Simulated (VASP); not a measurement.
Data:

```
CELL_PARAMETERS angstrom
      0.00000     3.07570     3.07570
      3.07570     0.00000     3.07570
      3.07570     3.07570     0.00000
ATOMIC_POSITIONS crystal
  Hg 0.00000 0.00000 0.00000
  Se 0.25000 0.25000 0.25000
```

All values below come from SCAN meta-GGA, VASP's PBE PAW potentials (set 64) (plane waves; VASP). Run with 520 eV cut-off, 12×12×12 Γ-centred mesh, tetrahedra with Blöchl corrections, potentials Hg Se.

Unless said otherwise, spin-orbit coupling is left out, though it shifts the bands of the heavy elements here.

**Question.** Predict the energy per atom (σ→0), band gap (over mesh and band path) with the smallest direct gap where there is one.

**Answer.** 
| Item | Value |
|---|---|
| band gap (over mesh and band path) | none (metal, semimetal or under 0.01 eV) |
| energy per atom (σ→0) | -44.290 eV/atom |

The compound is HgSe in the zinc blende structure. It was relaxed first.
